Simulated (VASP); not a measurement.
Level of theory: LDA (Ceperley-Alder, Perdew-Zunger), VASP's LDA PAW potentials (set 64) (plane waves; VASP).

VASP ran on this input.

KPOINTS:
```
k-points along high-symmetry lines
15
Line-mode
Reciprocal
  0.000000   0.000000   0.000000 ! GAMMA
  0.500000  -0.500000   0.500000 ! H

  0.500000  -0.500000   0.500000 ! H
  0.000000  -0.000000   0.500000 ! N

  0.000000  -0.000000   0.500000 ! N
  0.000000   0.000000   0.000000 ! GAMMA

  0.000000   0.000000   0.000000 ! GAMMA
  0.250000   0.250000   0.250000 ! P

  0.250000   0.250000   0.250000 ! P
  0.500000  -0.500000   0.500000 ! H

  0.250000   0.250000   0.250000 ! P
  0.000000  -0.000000   0.500000 ! N
```

### INCAR
```
! general
SYSTEM  = Fe
PREC    = Accurate
ENCUT   = 400
LREAL   = .False.
LASPH   = .True.
ICHARG  = 11

! electronic loop
EDIFF   = 1E-7
NELM    = 100
ALGO    = Normal
LMAXMIX = 4

! smearing
ISMEAR  = 0
SIGMA   = 0.05

! spin
ISPIN   = 2
MAGMOM  = 2.0

! output
LWAVE   = .False.
LCHARG  = .False.
LORBIT  = 11
```

File POSCAR:
```
Fe
1.0
 -1.3742639646   1.3742639646   1.3742639646
  1.3742639646  -1.3742639646   1.3742639646
  1.3742639646   1.3742639646  -1.3742639646
Fe
1
Cartesian
  0.0000000000   0.0000000000   0.0000000000
```

POTCAR, in this order: Fe (LDA.64 set). Program: vasp_std. Read from the step before: CHGCAR.

Output of the run:

### OSZICAR
```
       N       E                     dE             d eps       ncg     rms          rms(c)
DAV:   1     0.111812290776E+02    0.11181E+02   -0.35673E+03  3480   0.949E+02
DAV:   2    -0.950468250896E+01   -0.20686E+02   -0.18735E+02  3357   0.119E+02
DAV:   3    -0.975904707705E+01   -0.25436E+00   -0.25368E+00  3723   0.172E+01
DAV:   4    -0.976028360049E+01   -0.12365E-02   -0.12364E-02  3667   0.107E+00
DAV:   5    -0.976029473719E+01   -0.11137E-04   -0.11137E-04  3519   0.874E-02
DAV:   6    -0.976029488924E+01   -0.15204E-06   -0.15223E-06  3554   0.959E-03
DAV:   7    -0.976029489285E+01   -0.36155E-08   -0.25114E-08  2938   0.117E-03
   1 F= -.97602949E+01 E0= -.97591022E+01  d E =-.238533E-02  mag=     1.9679
```

File OUTCAR:
```



 magnetization (x)

# of ion       s       p       d       tot
------------------------------------------
    1       -0.005  -0.008   1.937   1.925
```
(Selected blocks of OUTCAR.)

File OUTCAR:
```
 val. band max:        6.9613775356   @ k =   0.4643  -0.4643   0.5000

 cond. band min:       6.9800550834   @ k =   0.0000   0.0000   0.2143



 spin component 1

 k-point     1 :       0.0000    0.0000    0.0000
  band No.  band energies     occupation
      1      -2.3777      1.00000
      2       4.2221      1.00000
      3       4.2221      1.00000
      4       4.2221      1.00000
      5       5.7761      1.00000
      6       5.7761      1.00000
      7      32.4276      0.00000
      8      32.4276      0.00000
      9      32.4276      0.00000

 k-point     2 :       0.0357   -0.0357    0.0357
  band No.  band energies     occupation
      1      -2.2638      1.00000
      2       4.2208      1.00000
      3       4.2208      1.00000
      4       4.2555      1.00000
      5       5.7190      1.00000
      6       5.7990      1.00000
      7      31.7440      0.00000
      8      32.3673      0.00000
      9      32.3673      0.00000

 k-point     3 :       0.0714   -0.0714    0.0714
  band No.  band energies     occupation
      1      -1.9277      1.00000
      2       4.2201      1.00000
      3       4.2201      1.00000
      4       4.3544      1.00000
      5       5.5495      1.00000
      6       5.8647      1.00000
      7      30.3857      0.00000
      8      32.0566      0.00000
      9      32.0566      0.00000

 k-point     4 :       0.1071   -0.1071    0.1071
  band No.  band energies     occupation
      1      -1.3878      1.00000
      2       4.2317      1.00000
      3       4.2317      1.00000
      4       4.5145      1.00000
      5       5.2762      1.00000
      6       5.9697      1.00000
      7      28.9857      0.00000
      8      31.2390      0.00000
      9      31.2390      0.00000

 k-point     5 :       0.1429   -0.1429    0.1429
  band No.  band energies     occupation
      1      -0.6789      1.00000
      2       4.2717      1.00000
...
```

The density is held fixed in this step, so its total energy and stress have no physical meaning. The Fermi level, occupations and magnetic moments come from the k-points of the band path alone, not from a uniform mesh, so the moments printed aren't the converged bulk values. Fe is a metal: the "val. band max" and "cond. band min" are only the sampled levels next to the Fermi level, not the edges of a gap.

The compound is Fe in the bcc structure. It was relaxed first, which changed the volume by -12 %.
